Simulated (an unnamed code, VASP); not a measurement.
# Ta (Ta(100) film of 4 layers): VASP beside the unnamed code, part 2 of 3

One calculation is typed for both programs; each brings its own data sets. How far apart do they land? The cell is taken from a series of runs on this material, whose earlier steps may have relaxed, scaled, displaced or heated it; both programs get it as it stands.

VASP 6.6.1 and the unnamed code.

So far: The starting structure; VASP: zone-centre phonons, LDA.

### Step 2. VASP: zone-centre phonons, LDA (continued)

Level of this step: LDA; plane waves and PAW (Ta_pv) (VASP).

Parts of OUTCAR (step 2):

```text
ion  position               nearest neighbor table
   1  0.000  0.000  0.161-   2 2.76   2 2.76   2 2.76   2 2.76   3 3.41
   2  0.500  0.500  0.211-   1 2.76   1 2.76   1 2.76   1 2.76   3 2.78   3 2.78   3 2.78   3 2.78
                             4 3.41
   3  0.000  0.000  0.262-   4 2.76   4 2.76   4 2.76   4 2.76   2 2.78   2 2.78   2 2.78   2 2.78
                             1 3.41
   4  0.500  0.500  0.312-   3 2.76   3 2.76   3 2.76   3 2.76   2 3.41

  LATTYP: Found a simple tetragonal cell.
 ALAT       =     3.0858718258
 C/A-ratio  =    10.9304605013

 Subroutine GETGRP returns: Found 16 space group operations
 (whereof  8 operations were pure point group operations)

The static configuration has the point symmetry C_4v.
 The point group associated with its full space group is D_4h.

 Found     10 irreducible k-points:

   k-points           NKPTS =     10   k-points in BZ     NKDIM =     10   number of bands    NBANDS=     28

   dimension x,y,z NGX =    24 NGY =   24 NGZ =  250
   dimension x,y,z NGXF=    48 NGYF=   48 NGZF=  500

   ENCUT  =  500.0 eV  36.75 Ry    6.06 a.u.   5.63  5.63 61.50*2*pi/ulx,y,z

   NELECT =      44.0000    total number of electrons

 k-points in reciprocal lattice and weights: Automatic mesh
   0.00000000  0.00000000  0.00000000       0.028
   0.16666667  0.00000000  0.00000000       0.111
   0.33333333  0.00000000  0.00000000       0.111
   0.50000000  0.00000000  0.00000000       0.056
   0.16666667  0.16666667  0.00000000       0.111
   0.33333333  0.16666667  0.00000000       0.222
   0.50000000  0.16666667  0.00000000       0.111
   0.33333333  0.33333333  0.00000000       0.111
   0.50000000  0.33333333  0.00000000       0.111
   0.50000000  0.50000000  0.00000000       0.028

 average (electrostatic) potential at core
       1 -45.3738       2 -44.3343       3 -44.3343       4 -45.3737

  Total       -0.2911773     -0.2911773      1.9363599      0.0000000      0.0000000      0.0000000
  in kB       -1.4524325     -1.4524325      9.6588307      0.0000000      0.0000000      0.0000000
  external PRESSURE =       2.2513219 kB  Pullay stress =       0.0000000 kB

  energy-cutoff  :      500.00
  volume of cell :      321.20
      direct lattice vectors                 reciprocal lattice vectors
     3.085871826  0.000000000  0.000000000     0.324057529  0.000000000  0.000000000
     0.000000000  3.085871826  0.000000000     0.000000000  0.324057529  0.000000000
     0.000000000  0.000000000 33.730000104     0.000000000  0.000000000  0.029647198

 POSITION                                       TOTAL-FORCE (eV/Angst)
 -----------------------------------------------------------------------------------
      0.00000      0.00000      5.43052         0.000000     -0.000000     -0.517947
      1.54294      1.54294      7.12285         0.000000      0.000000      0.395867
      0.00000      0.00000      8.84215        -0.000000     -0.000000     -0.395867
      1.54294      1.54294     10.53448         0.000000      0.000000      0.517947
 -----------------------------------------------------------------------------------
    total drift:                                0.000000     -0.000000      0.000082

 Eigenvectors and eigenvalues of the dynamical matrix
 ----------------------------------------------------

   1 f  =    6.591275 THz    41.414202 2PiTHz  219.861267 cm-1    27.259311 meV
             X         Y         Z           dx          dy          dz
      0.000000  0.000000  5.430524     0.000000   -0.000000    0.280638
      1.542936  1.542936  7.122852     0.000000   -0.000000   -0.649032
      0.000000  0.000000  8.842148    -0.000000    0.000000    0.649032
      1.542936  1.542936 10.534476     0.000000   -0.000000   -0.280638

   2 f  =    4.475943 THz    28.123176 2PiTHz  149.301371 cm-1    18.511002 meV
             X         Y         Z           dx          dy          dz
      0.000000  0.000000  5.430524     0.016321    0.085054   -0.000000
      1.542936  1.542936  7.122852    -0.132248   -0.689210    0.000000
      0.000000  0.000000  8.842148     0.132248    0.689210    0.000000
      1.542936  1.542936 10.534476    -0.016321   -0.085054    0.000000

   3 f  =    4.475943 THz    28.123176 2PiTHz  149.301371 cm-1    18.511002 meV
             X         Y         Z           dx          dy          dz
      0.000000  0.000000  5.430524     0.085054   -0.016321    0.000000
      1.542936  1.542936  7.122852    -0.689210    0.132248   -0.000000
      0.000000  0.000000  8.842148     0.689210   -0.132248   -0.000000
      1.542936  1.542936 10.534476    -0.085054    0.016321   -0.000000

   4 f  =    4.182025 THz    26.276436 2PiTHz  139.497326 cm-1    17.295456 meV
             X         Y         Z           dx          dy          dz
      0.000000  0.000000  5.430524     0.000000    0.000000    0.499737
      1.542936  1.542936  7.122852     0.000000   -0.000000   -0.500263
      0.000000  0.000000  8.842148    -0.000000    0.000000   -0.500263
      1.542936  1.542936 10.534476     0.000000    0.000000    0.499737

   5 f  =    2.597197 THz    16.318669 2PiTHz   86.633161 cm-1    10.741138 meV
             X         Y         Z           dx          dy          dz
      0.000000  0.000000  5.430524    -0.000000    0.000000    0.649032
      1.542936  1.542936  7.122852     0.000000   -0.000000    0.280638
      0.000000  0.000000  8.842148     0.000000   -0.000000   -0.280638
      1.542936  1.542936 10.534476    -0.000000    0.000000   -0.649032

   6 f  =    1.826500 THz    11.476239 2PiTHz   60.925487 cm-1     7.553794 meV
             X         Y         Z           dx          dy          dz
      0.000000  0.000000  5.430524    -0.036043   -0.498232    0.000000
      1.542936  1.542936  7.122852     0.036110    0.499161    0.000000
      0.000000  0.000000  8.842148     0.036110    0.499161    0.000000
      1.542936  1.542936 10.534476    -0.036043   -0.498232   -0.000000

   7 f  =    1.826500 THz    11.476239 2PiTHz   60.925487 cm-1     7.553794 meV
             X         Y         Z           dx          dy          dz
      0.000000  0.000000  5.430524     0.498232   -0.036043    0.000000
      1.542936  1.542936  7.122852    -0.499161    0.036110   -0.000000
      0.000000  0.000000  8.842148    -0.499161    0.036110   -0.000000
      1.542936  1.542936 10.534476     0.498232   -0.036043   -0.000000

   8 f/i=    0.001702 THz     0.010695 2PiTHz    0.056778 cm-1     0.007040 meV
             X         Y         Z           dx          dy          dz
      0.000000  0.000000  5.430524    -0.339004   -0.368160    0.000000
      1.542936  1.542936  7.122852    -0.338373   -0.367475    0.000000
      0.000000  0.000000  8.842148    -0.338373   -0.367475    0.000000
      1.542936  1.542936 10.534476    -0.339004   -0.368160    0.000000

   9 f/i=    0.001702 THz     0.010695 2PiTHz    0.056778 cm-1     0.007040 meV
             X         Y         Z           dx          dy          dz
      0.000000  0.000000  5.430524    -0.368160    0.339004   -0.000000
      1.542936  1.542936  7.122852    -0.367475    0.338373   -0.000000
      0.000000  0.000000  8.842148    -0.367475    0.338373   -0.000000
      1.542936  1.542936 10.534476    -0.368160    0.339004   -0.000000

  10 f/i=    0.002199 THz     0.013819 2PiTHz    0.073361 cm-1     0.009096 meV
             X         Y         Z           dx          dy          dz
      0.000000  0.000000  5.430524    -0.000000   -0.000000   -0.500263
      1.542936  1.542936  7.122852    -0.000000   -0.000000   -0.499737
      0.000000  0.000000  8.842148    -0.000000   -0.000000   -0.499737
      1.542936  1.542936 10.534476    -0.000000   -0.000000   -0.500263

  11 f/i=    0.688834 THz     4.328075 2PiTHz   22.977046 cm-1     2.848789 meV
             X         Y         Z           dx          dy          dz
      0.000000  0.000000  5.430524    -0.538565   -0.449941    0.000000
      1.542936  1.542936  7.122852    -0.066464   -0.055527    0.000000
      0.000000  0.000000  8.842148     0.066464    0.055527    0.000000
      1.542936  1.542936 10.534476     0.538565    0.449941    0.000000

  12 f/i=    0.688834 THz     4.328075 2PiTHz   22.977046 cm-1     2.848789 meV
             X         Y         Z           dx          dy          dz
      0.000000  0.000000  5.430524    -0.449941    0.538565   -0.000000
      1.542936  1.542936  7.122852    -0.055527    0.066464   -0.000000
      0.000000  0.000000  8.842148     0.055527   -0.066464   -0.000000
      1.542936  1.542936 10.534476     0.449941   -0.538565   -0.000000

 ELASTIC MODULI CONTR FROM IONIC RELAXATION (kBar)
 Direction    XX          YY          ZZ          XY          YZ          ZX
 --------------------------------------------------------------------------------
 XX        -447.3673   -447.3673   -401.0514      0.0000     -0.0000      0.0000
 YY        -447.3673   -447.3673   -401.0514      0.0000     -0.0000      0.0000
 ZZ        -401.0514   -401.0514   -362.6568      0.0000     -0.0000      0.0000
 XY           0.0000      0.0000      0.0000      0.0000      0.0000      0.0000
 YZ          -0.0000     -0.0000     -0.0000      0.0000    -45.1626      0.0000
 ZX           0.0000      0.0000      0.0000      0.0000      0.0000    -48.2094
 --------------------------------------------------------------------------------
```

[end of part 2 of 3]

[Lines on the potential files, build, host, timing and source positions are cut from VASP's logs without a mark.]

[Logs are printed without paths, hosts, clocks, repeated set-up lines and the standing remarks that a program may print on its own settings, such as how far it seeks lower states.]

[Hosts, paths, dates, database ids (printed as entryN), source tags and the programs' standing remarks are cut or masked in the printed files.]

[VASP runs that did not converge can be left out without a line of their own.]
